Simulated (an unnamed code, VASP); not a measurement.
## One calculation of Li2LuB2, two programs

The input INCAR:

```
  PREC = Accurate
  ENCUT = 520
  EDIFF = 1E-6
  ISMEAR = 1
  SIGMA = 0.032
  LREAL = F
  LASPH = T
  NELM = 80
  ALGO = Normal
  ISIF = 2
  LWAVE = F
  LCHARG = F
  GGA = PS
  NBANDS = 26
```

Contents of KPOINTS:

```
regular mesh
0
Gamma
  8 8 8
```

Contents of POSCAR:

```
Li2LuB2
1.0
    0.0000000000      3.7042680000      0.0000000000
    3.7042680000      0.0000000000      0.0000000000
    1.8521340000      1.8521340000     -4.3040070000
Li Lu B
2 1 2
Direct
    0.7500000000      0.2500000000      0.5000000000
    0.2500000000      0.7500000000      0.5000000000
    0.0000000000      0.0000000000      0.0000000000
    0.3750000000      0.3750000000      0.2500000000
    0.6250000000      0.6250000000      0.7500000000
```

Input for the unnamed code:

```yaml
crystal:
  lattice:
    - [0.0, 3.704268, 0.0]
    - [3.704268, 0.0, 0.0]
    - [1.852134, 1.852134, -4.304007]
  atoms:
    - { symbol: Li, position: [0.75, 0.25, 0.5] }
    - { symbol: Li, position: [0.25, 0.75, 0.5] }
    - { symbol: Lu, position: [0.0, 0.0, 0.0] }
    - { symbol: B, position: [0.375, 0.375, 0.25] }
    - { symbol: B, position: [0.625, 0.625, 0.75] }
  symmetry: { tolerance: 0.0003 }
kpoints:
  mp_grid: { grid: [8, 8, 8], shift: [0, 0, 0] }
  band_path:
    path:
      - [0.0, 0.0, 0.0]
      - [0.5, 0.5, 0.5]
      - [0.5, 0.5, 0.25]
      - [0.0, 0.5, 0.0]
      - [0.0, 0.0, 0.0]
      - [0.0, 0.0, -0.5]
      - [0.0, 0.40740898, -0.29629551]
      - [0.0, 0.59259102, 0.29629551]
      - [0.0, 0.0, 0.0]
      - [0.5, 0.5, 0.5]
      - [0.40740898, 0.59259102, 0.5]
    npoints: 6
magnetization:
  spin_polarized: false
scf:
  occupations: { method: cold, width: 0.032 }
  lower_state_search: "off"
  max_iter: 200
hamiltonian:
  pseudopotentials: { kind: paw }
  xc: pbesol
basis:
  ecutwfc: 420
  fft_grid_basis: typed
output:
  forces: true
  stress: true
  eigenvalues: true
  bader: true
  populations: true
  elf: true
  write_potential: true
  volumetric_format: npy
  dos:
    e_range: [-12, 8]
    de: 0.05
    projected: { site_lists: { B: [B], Li: [Li], Lu: [Lu] } }
checkpoint:
  read: saved_state
```

Alike in both runs: task single point; functional PBEsol; k mesh 8 × 8 × 8; no spin polarisation.

```csv
,VASP,unnamed code
version,VASP 6.6.1,unnamed code
potentials or method,"VASP PAW PBE potentials, release 64 (Li_sv, Lu, B)",PAW plane waves
plane-wave cutoff (eV),520,420
occupations,"methfessel-paxton of order 1, width 0.032 eV","cold, width 0.032 eV"
valence electrons in the cell,37,37
```

|  | VASP | unnamed code | unnamed code less VASP |
| --- | --- | --- | --- |
| rms of the force components (eV/Å) | 1.221 | 1.215 | -0.0056 |

Atom by atom the forces differ by 0.006 eV/Å (rms over components).

Caveats: the PAW data sets were made with another functional, which shifts forces and pressure a little (VASP). Spin-orbit coupling is left out, which matters for the levels of Lu.
